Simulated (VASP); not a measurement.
# Si (P1) in VASP: further runs

Si is run at these levels: PBE+D3(BJ); tasks: single point.

Program: VASP 6.6.1. These are calculated values, not measurements. Logs are shortened: lines on timing, memory, paths and dates and some standing lists are left out, and cuts for length are marked.

## Step 1: The cell of the first run

The typed cell holds 16 atoms: a = 8.045 Å, b = 8.045 Å, c = 8.045 Å, α = 60.00°, β = 60.00°, γ = 60.00°.

## Step 2: Single point, PBE+D3(BJ)

Input file INCAR:

```
PREC = Accurate
ENCUT = 520
EDIFF = 1E-7
ISMEAR = -1
SIGMA = 0.3
LREAL = Auto
LASPH = T
NELM = 100
ALGO = Normal
ISIF = 2
LWAVE = F
LCHARG = T
GGA = PE
IVDW = 12
LELF = T
LVHAR = T
NBANDS = 46
```

Input file KPOINTS:

```
regular mesh
0
Gamma
  2 2 2
```

Input file POSCAR:

```
Si
1.0
    0.0000000000      5.6889540000      5.6889540000
    5.6889540000      0.0000000000      5.6889540000
    5.6889540000      5.6889540000      0.0000000000
Si
16
Direct
   -0.0268327007      0.0250045966      0.0158113425
    0.1164625342      0.1321771981      0.1592120450
   -0.0541751612      0.0016699028      0.5173182979
    0.1312983019      0.1024353510      0.6339741893
    0.0808057158      0.5010587184     -0.0825459302
    0.0783008616      0.6648058677      0.1717802605
   -0.0368433283      0.4370047640      0.5328044488
    0.1302524155      0.6669943192      0.5919717403
    0.5076064950      0.0312271817     -0.0350064353
    0.5921123637      0.1417835335      0.1513810799
    0.4818196807      0.0088856405      0.5021924944
    0.6135310639      0.1899382558      0.5890450160
    0.4079133001      0.4875588729      0.0258922818
    0.6014374523      0.6492845609      0.1482082646
    0.4953546821      0.6000663742      0.4834720056
    0.6122039306      0.6107976967      0.6997419912
```

Potentials or basis: VASP PAW PBE potentials, release 64 (Si).

Command:

```
$ cat potpaw_PBE.64/Si/POTCAR > POTCAR
$ mpirun -np 1 vasp_std > vasp.out
```

OUTCAR:

```text
PREC = Accurate
   ENCUT = 520
   EDIFF = 1E-7
   ISMEAR = -1
   LREAL = Auto
   LASPH = T
   NELM = 100
   ISIF = 2
   GGA = PE
   IVDW = 12
 IVDW          = 12

 ion  position               nearest neighbor table
   1  0.973  0.025  0.016-   6 2.38  10 2.50   4 2.53   2 2.59
   2  0.116  0.132  0.159-   3 2.40   5 2.57   1 2.59   9 2.61
   3  0.946  0.002  0.517-  12 2.25   8 2.26   2 2.40   4 2.67
   4  0.131  0.102  0.634-   7 2.24  11 2.31   1 2.53   3 2.67
   5  0.081  0.501  0.917-   8 2.19   2 2.57   6 2.92  13 3.10
   6  0.078  0.665  0.172-  13 2.29   1 2.38   7 2.52   5 2.92
   7  0.963  0.437  0.533-   4 2.24  16 2.42   6 2.52   8 3.08
   8  0.130  0.667  0.592-   5 2.19   3 2.26  15 2.45   7 3.08
   9  0.508  0.031  0.965-  12 2.48  14 2.54  10 2.54   2 2.61
  10  0.592  0.142  0.151-  11 2.31  13 2.35   1 2.50   9 2.54
  11  0.482  0.009  0.502-  10 2.31   4 2.31  12 2.65  16 2.66
  12  0.614  0.190  0.589-   3 2.25   9 2.48  11 2.65  15 2.72
  13  0.408  0.488  0.026-   6 2.29  16 2.30  10 2.35   5 3.10
  14  0.601  0.649  0.148-  15 2.26   9 2.54
  15  0.495  0.600  0.483-  14 2.26  16 2.41   8 2.45  12 2.72
  16  0.612  0.611  0.700-  13 2.30  15 2.41   7 2.42  11 2.66

  LATTYP: Found a face centered cubic cell.
 ALAT       =    11.3779080000

  Lattice vectors:

 A1 = (   0.0000000000,   5.6889540000,   5.6889540000)
 A2 = (   5.6889540000,   0.0000000000,   5.6889540000)
 A3 = (   5.6889540000,   5.6889540000,   0.0000000000)

Analysis of symmetry for initial positions (statically):
=====================================================================
 Subroutine PRICEL returns:
 Original cell was already a primitive cell.

 Routine SETGRP: Setting up the symmetry group for a
 face centered cubic supercell.

 Subroutine GETGRP returns: Found  1 space group operations
 (whereof  1 operations were pure point group operations)
 out of a pool of 48 trial point group operations.

The static configuration has the point symmetry C_1 .

Analysis of symmetry for dynamics (positions and initial velocities):
=====================================================================
 Subroutine PRICEL returns:
 Original cell was already a primitive cell.

 Routine SETGRP: Setting up the symmetry group for a
 face centered cubic supercell.

 Subroutine GETGRP returns: Found  1 space group operations
 (whereof  1 operations were pure point group operations)
 out of a pool of 48 trial point group operations.

The dynamic configuration has the point symmetry C_1 .

[... 114 lines left out ...]
   NFREE  =      0    steps in history (QN), initial steepest desc. (CG)
   ISIF   =      2    stress and relaxation
   ISYM   =      2    0-nonsym 1-usesym 2-fastsym
   POTIM  = 0.5000    time-step for ionic-motion
   TEBEG  =    0.0;   TEEND  =   0.0 temperature during run
   PSTRESS=    0.0 pullay stress
   NELECT =      64.0000    total number of electrons
   NUPDOWN=      -1.0000    fix difference up-down
   EMIN   =  10.00;   EMAX   =-10.00  energy-range for DOS
   EFERMI =   0.00;   METHOD = LEGACY
   ISMEAR =    -1;   SIGMA  =   0.30  broadening in eV -4-tet -1-fermi 0-gaus
   EFERMI_NEDOS =   21; number of points for ismear=-14 and -15
   IALGO  =     38    algorithm
   IMIX   =      4    mixing-type and parameters
     AMIX     =   0.40;   BMIX     =  1.00
     AMIX_MAG =   1.60;   BMIX_MAG =  1.00
  volume/ion in A,a.u.               =      23.01       155.31
  Fermi-wavevector in a.u.,A,eV,Ry     =   0.913606  1.726465 11.356462  0.834676
  Thomas-Fermi vector in A             =   2.038137
   LORBIT       =      0    0 simple, 1 ext, 2 COOP (PROOUT), +10 PAW based schemes
   GGA     = PE    functional components
   LHFCALC =     F    Hartree Fock is set to
   AEXX    =    0.0000 exact exchange contribution
   IVDW    =    12    specifies the selected vdW correction
   LEPSILON=     F    determine dielectric tensor
   LRPA    =     F    only Hartree local field effects (RPA)
 non-spin polarized calculation
  energy-cutoff  :      520.00
  volume of cell :      368.24
 maximum number of plane-waves:      9922
 NGX is ok and might be reduce to    60
   NGX = 29   NGY = 29   NGZ = 29

 number of electron      63.9999999 magnetization

 Free energy of the ion-electron system (eV)
  ---------------------------------------------------
  ext. energy  EPLUGINS =         0.00000000
  ---------------------------------------------------
  free energy    TOTEN  =       -78.63608558 eV

  energy without entropy =      -76.69313382  energy(sigma->0) =      -77.66460970

 E-fermi :   4.7849     XC(G=0):  -8.9446

 val. band max:        4.6877165482   @ k =   0.0000   0.0000   0.0000
 cond. band min:       4.8024614717   @ k =   0.0000   0.0000   0.0000
 fundamental gap:      0.1147449235
 Fermi energy:         4.7848774293

 k-point     1 :       0.0000    0.0000    0.0000
  band No.  band energies     occupation
      1      -6.7648      2.00000
      2      -5.1463      2.00000
      3      -4.7695      2.00000
      4      -4.5507      2.00000
      5      -4.5212      2.00000
      6      -3.6220      2.00000
[... 365 lines left out ...]
     43       8.0582      0.00004
     44       8.2725      0.00002
 [bands above 44 left out]

------------------------ aborting loop because EDIFF is reached ----------------------------------------

 Edisp (eV)   -5.39820

 E8    (eV) :    -2.2262

  FORCE on cell =-STRESS in cart. coord.  units (eV):
  Direction    XX          YY          ZZ          XY          YZ          ZX
  --------------------------------------------------------------------------------------
  -------------------------------------------------------------------------------------
  Total      -7.73470    -8.90845   -11.34909    -1.97810    -4.01316    -2.13849
  in kB     -33.65323   -38.76017   -49.37925    -8.60658   -17.46102    -9.30444
  external pressure =      -40.60 kB  Pullay stress =        0.00 kB

 VOLUME and BASIS-vectors are now :
 -----------------------------------------------------------------------------
  energy-cutoff  :      520.00
  volume of cell :      368.24
      direct lattice vectors                 reciprocal lattice vectors
     0.000000000  5.688954000  5.688954000    -0.087889619  0.087889619  0.087889619
     5.688954000  0.000000000  5.688954000     0.087889619 -0.087889619  0.087889619
     5.688954000  5.688954000  0.000000000     0.087889619  0.087889619 -0.087889619

 POSITION                                       TOTAL-FORCE (eV/Angst)
 -----------------------------------------------------------------------------------
      0.23220      5.62625      5.67855         0.352574      0.053261      0.188151
      1.65770      1.56830      1.41450        -0.889718     -1.010363      0.692026
      2.95250      8.32375      5.39025         0.125208      0.632167      1.916514
      4.18940      4.35360      1.32970        -0.011830      0.052185     -1.532461
      8.06985      5.67905      3.31020         2.075776      1.873595     -1.843349
      4.75930      1.42270      4.22750        -0.217250     -0.125263     -1.106190
[... 8 lines left out ...]
      6.16420      5.56850      6.23180        -0.098689      0.336774     -1.110210
      7.45560      7.46360      6.95760        -0.478797     -0.829807      0.937204
 -----------------------------------------------------------------------------------
    total drift:                               -0.005074      0.003509      0.002962

  FREE ENERGIE OF THE ION-ELECTRON SYSTEM (eV)
  ---------------------------------------------------
  free  energy   TOTEN  =       -84.0342864460 eV

  energy  without entropy=      -82.0913346839  energy(sigma->0) =      -83.06281056
```

stdout:

```text
POSCAR found type information on POSCAR Si
 POSCAR found :  1 types and      16 ions
 scaLAPACK will be used
 LDA part: xc-table for (Slater+PW92), standard interpolation
 POSCAR, INCAR and KPOINTS ok, starting setup
 FFT: planning ... GRIDC
 FFT: planning ... GRID_SOFT
 FFT: planning ... GRID
 WAVECAR not read
 entering main loop
```

Run time: 13 min. Hardware: 1 thread of AMD EPYC, shared host; peak memory 0.45 GiB.

What came out:

```
Free energy                : -84.0343 eV
Pressure                   : -4.1 GPa
Largest force              : 3.349 eV/Å
Band gap on the k mesh     : zero (bands 32 and 33 overlap by 0.12 eV)
Dispersion energy per atom : -0.337 eV
```

Forces on the atoms (eV/Å):
```
Si   0.353  0.053  0.188
Si  -0.890 -1.010  0.692
Si   0.125  0.632  1.917
Si  -0.012  0.052 -1.532
Si   2.076  1.874 -1.843
Si  -0.217 -0.125 -1.106
Si   1.338 -1.058  1.809
Si  -1.780 -0.416 -0.191
Si   0.469  0.756 -0.705
Si  -1.258 -0.488  0.162
Si   0.304  1.205  0.257
Si   1.011 -0.775 -1.116
Si   0.245  0.704  0.408
Si  -1.187 -0.911  1.235
Si  -0.099  0.337 -1.110
Si  -0.479 -0.830  0.937
```

Levels at points of the mesh, in eV from the Fermi level:
| k point | band 28 | band 29 | band 30 | band 31 | band 32 | band 33 | band 34 | band 35 | band 36 | band 37 |
| --- | --- | --- | --- | --- | --- | --- | --- | --- | --- | --- |
| (0.00, 0.00, 0.00) | -0.89 | -0.74 | -0.53 | -0.31 | -0.10 | 0.02 | 0.17 | 0.28 | 0.31 | 0.52 |
| (0.50, 0.00, 0.00) | -1.63 | -1.40 | -1.14 | -0.10 | 0.02 | 0.29 | 0.75 | 0.81 | 0.84 | 0.94 |
| (0.00, 0.50, 0.00) | -1.53 | -1.15 | -0.84 | -0.54 | 0.10 | 0.56 | 0.70 | 0.79 | 0.99 | 1.03 |
| (0.00, 0.00, 0.50) | -1.48 | -1.36 | -0.49 | -0.37 | 0.13 | 0.35 | 0.57 | 0.64 | 0.82 | 1.23 |
| (0.50, 0.50, 0.50) | -1.78 | -1.42 | -1.18 | -0.96 | -0.24 | 0.07 | 0.40 | 0.59 | 0.65 | 0.84 |
| (0.50, 0.50, 0.00) | -1.68 | -1.50 | -1.09 | -0.53 | -0.43 | 0.45 | 0.58 | 1.36 | 1.45 | 1.68 |
| (0.00, 0.50, 0.50) | -1.72 | -1.37 | -1.21 | -0.88 | -0.12 | 0.35 | 0.60 | 1.11 | 1.30 | 1.50 |
| (0.50, 0.00, 0.50) | -1.45 | -1.27 | -0.91 | -0.79 | -0.47 | 0.52 | 0.65 | 1.10 | 1.40 | 1.51 |

Caveat: the k points lie up to 0.48 Å⁻¹ apart; so wide a smearing shifts energies and pressures; semilocal functionals underestimate gaps, so a narrow gap can read as zero; forces of over 1 eV/Å act on the atoms, so gaps and moduli don't describe the material at rest.

## Step 3: Single point, PBE+D3(BJ)

Input file INCAR:

```
SYSTEM = Si
  PREC = Accurate
  ENCUT = 520
  EDIFF = 1E-6
  ISMEAR = -1
  SIGMA = 0.3
  LREAL = Auto
  LASPH = .TRUE.
  NELM = 100
  ALGO = Normal
  ISIF = 2
  LWAVE = .FALSE.
  LCHARG = .FALSE.
  GGA = PE
  IVDW = 12
  NBANDS = 46
```

Input file KPOINTS:

```
Automatic mesh
0
G
  2 2 2
  0 0 0
```

Input file POSCAR:

```
Si
1.0
    0.0000000000      5.6889540000      5.6889540000
    5.6889540000      0.0000000000      5.6889540000
    5.6889540000      5.6889540000      0.0000000000
Si
16
Direct
    0.0142205404      0.0767627933     -0.0137810923
    0.1219644244      0.2302795909      0.0575764895
   -0.1048611045      0.0552210477      0.4515504959
    0.1316410715      0.1485334562      0.5551108341
   -0.0752510919      0.5701575369      0.0143963196
    0.0350152242      0.6639006046      0.1412913516
   -0.0291002529      0.4906613764      0.5327780819
    0.1557667719      0.6973250267      0.5448365376
    0.5208338826      0.0407632053     -0.0532786871
    0.5788586092      0.1186158299      0.1567599246
    0.4813099209      0.0468363780      0.5779885019
    0.5686985692      0.3331895459      0.4308349127
    0.3858002719      0.4756761964      0.0501498166
    0.6203776652      0.6855741846      0.0799795534
    0.4907141102      0.6404955990      0.4631519256
    0.6193054119      0.5894053634      0.7201148049
```

Potentials or basis: VASP PAW PBE potentials, release 64 (Si).

Command:

```
$ cat potpaw_PBE.64/Si/POTCAR > POTCAR
$ mpirun -np 1 vasp_std > vasp.out
```

OUTCAR:

```text
SYSTEM = Si
   PREC = Accurate
   ENCUT = 520
   EDIFF = 1E-6
   ISMEAR = -1
   LREAL = Auto
   LASPH = .TRUE.
   NELM = 100
   ISIF = 2
   GGA = PE
   IVDW = 12
 IVDW          = 12

 ion  position               nearest neighbor table
   1  0.014  0.077  0.986-   2 2.21   6 2.85   4 2.92  10 2.96
   2  0.122  0.230  0.058-   1 2.21   5 2.32   9 2.65   3 2.77
   3  0.895  0.055  0.452-  12 2.47   8 2.57   2 2.77   4 2.92  11 2.98
   4  0.132  0.149  0.555-   7 2.34  11 2.59   3 2.92   1 2.92
   5  0.925  0.570  0.014-  14 2.02   6 2.18   2 2.32   8 3.13
[... 600 lines left out ...]
  Total      -9.28156    -9.75072   -10.38437    -4.19454     4.96838     2.55375
  in kB     -40.38351   -42.42484   -45.18179   -18.25021    21.61714    11.11121
  external pressure =      -42.66 kB  Pullay stress =        0.00 kB

 VOLUME and BASIS-vectors are now :
 -----------------------------------------------------------------------------
  energy-cutoff  :      520.00
  volume of cell :      368.24
      direct lattice vectors                 reciprocal lattice vectors
     0.000000000  5.688954000  5.688954000    -0.087889619  0.087889619  0.087889619
     5.688954000  0.000000000  5.688954000     0.087889619 -0.087889619  0.087889619
     5.688954000  5.688954000  0.000000000     0.087889619  0.087889619 -0.087889619

 POSITION                                       TOTAL-FORCE (eV/Angst)
 -----------------------------------------------------------------------------------
      6.04725      5.69145      0.51760        -1.488337     -1.553091     -2.271145
      1.63760      1.02140      2.00390         0.163467      1.435600      0.209763
      2.88300      7.66125      5.40655        -0.306314      0.719864      1.016443
      4.00300      3.90690      1.59390         0.115002      0.747942     -0.411349
      3.32550      5.34275      8.50445        -4.032110      1.857332      2.657128
      4.58070      1.00300      3.97610         1.898163      1.473315      1.762636
[... 8 lines left out ...]
      6.27860      5.42650      6.43540         0.191307      0.602225      0.517841
      7.44980      7.61990      6.87630         0.592317     -1.159118      0.416484
 -----------------------------------------------------------------------------------
    total drift:                               -0.000036     -0.000611     -0.002984

  FREE ENERGIE OF THE ION-ELECTRON SYSTEM (eV)
  ---------------------------------------------------
  free  energy   TOTEN  =       -80.6182498630 eV

  energy  without entropy=      -78.1813094248  energy(sigma->0) =      -79.39977964
```

OSZICAR:

```text
N       E                     dE             d eps       ncg     rms          rms(c)
DAV:   1     0.151108693809E+03    0.15111E+03   -0.23430E+04   736   0.113E+03
DAV:   2    -0.611465008442E+02   -0.21226E+03   -0.19948E+03   870   0.160E+02
DAV:   3    -0.758692397879E+02   -0.14723E+02   -0.14120E+02   944   0.367E+01
DAV:   4    -0.762544067547E+02   -0.38517E+00   -0.38235E+00   920   0.709E+00
DAV:   5    -0.762652737152E+02   -0.10867E-01   -0.10856E-01   900   0.119E+00    0.113E+01
DAV:   6    -0.749488363361E+02    0.13164E+01   -0.20720E+00   864   0.505E+00    0.650E+00
DAV:   7    -0.747127325377E+02    0.23610E+00   -0.14985E+00   850   0.360E+00    0.236E+00
DAV:   8    -0.747091188935E+02    0.36136E-02   -0.15015E-01   896   0.131E+00    0.810E-01
DAV:   9    -0.747082582208E+02    0.86067E-03   -0.13001E-02   888   0.411E-01    0.322E-01
DAV:  10    -0.747085699096E+02   -0.31169E-03   -0.37159E-03   880   0.200E-01    0.136E-01
DAV:  11    -0.747087598823E+02   -0.18997E-03   -0.56866E-04   848   0.842E-02    0.535E-02
DAV:  12    -0.747087937844E+02   -0.33902E-04   -0.53060E-05   896   0.269E-02    0.251E-02
DAV:  13    -0.747088089829E+02   -0.15198E-04   -0.23633E-05   832   0.174E-02    0.548E-03
DAV:  14    -0.747088094626E+02   -0.47969E-06   -0.11955E-06   600   0.389E-03
   1 F= -.80618250E+02 E0= -.79399780E+02  d E =-.243694E+01
```

It took 10 min on 1 thread of AMD EPYC, shared host; peak memory 0.43 GiB.

What came out:

| Property | Result |
| --- | --- |
| Free energy | -80.6182 eV |
| Pressure | -4.3 GPa |
| Largest force | 5.524 eV/Å |
| Dispersion energy per atom | -0.369 eV |

Forces in eV/Å, atoms in the order of the input:
```
Si  -1.488 -1.553 -2.271
Si   0.163  1.436  0.210
Si  -0.306  0.720  1.016
Si   0.115  0.748 -0.411
Si  -4.032  1.857  2.657
Si   1.898  1.473  1.763
Si   0.054  0.018  1.050
Si   1.161 -1.089 -1.813
Si   0.322 -1.008  0.042
Si   0.445  0.750  0.615
Si  -0.920 -0.333 -1.259
Si  -0.238  0.437  0.096
Si  -0.259  0.852  0.711
Si   2.301 -3.750 -3.340
Si   0.191  0.602  0.518
Si   0.592 -1.159  0.416
```

Levels at points of the mesh, in eV from the Fermi level:
```tsv
k point	band 28	band 29	band 30	band 31	band 32	band 33	band 34	band 35	band 36	band 37
(0.00, 0.00, 0.00)	-0.58	-0.50	-0.39	-0.26	-0.18	0.00	0.10	0.31	0.61	0.80
(0.50, 0.00, 0.00)	-1.25	-0.78	-0.66	-0.12	-0.04	0.25	0.51	0.61	1.00	1.31
(0.00, 0.50, 0.00)	-0.95	-0.91	-0.49	-0.19	-0.16	0.20	0.46	0.64	0.69	0.98
(0.00, 0.00, 0.50)	-1.36	-0.89	-0.85	-0.56	-0.28	0.12	0.36	0.52	0.57	0.60
(0.50, 0.50, 0.50)	-1.23	-1.06	-0.46	-0.36	-0.09	0.14	0.51	0.56	0.93	1.14
(0.50, 0.50, 0.00)	-1.07	-0.94	-0.85	-0.59	-0.32	0.15	0.37	0.66	0.76	1.50
(0.00, 0.50, 0.50)	-1.06	-0.82	-0.75	-0.53	-0.17	0.24	0.72	0.97	1.11	1.19
(0.50, 0.00, 0.50)	-1.31	-0.93	-0.73	-0.58	0.00	0.21	0.46	0.99	1.10	1.22
```

Caveat: the k points lie up to 0.48 Å⁻¹ apart; so wide a smearing shifts energies and pressures; forces of over 1 eV/Å act on the atoms, so gaps and moduli don't describe the material at rest.

(Part 1 of 2 ends here.)
